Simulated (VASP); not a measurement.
## La (relaxed from the fcc structure, space group Fm-3m): computed properties

Calculation: PBEsol GGA, VASP's PBE PAW potentials (set 64) (plane waves; VASP 6.6.1).

For La, the space group comes out as Fm-3m (225), the cell is a = b = c = 5.151 Å, α = β = γ = 90.00° and the volume per atom is 34.16 Å³/atom. The band gap (over mesh and band path) is none (metal, semimetal or under 0.01 eV) and the band gap with spin-orbit coupling is none (metallic). The density is 6.75 g/cm³.

```yaml
crystal:
  lattice:
    - [0.00000, 2.57538, 2.57538]
    - [2.57538, 0.00000, 2.57538]
    - [2.57538, 2.57538, 0.00000]
  atoms:
    - { symbol: La, position: [0.00000, 0.00000, 0.00000] }
```

The structure was generated: La was put into the fcc type (Fm-3m), which need not be its known phase. It was relaxed first, which changed the volume by -9 %. Symmetry was kept, so distortions that lower it aren't found.
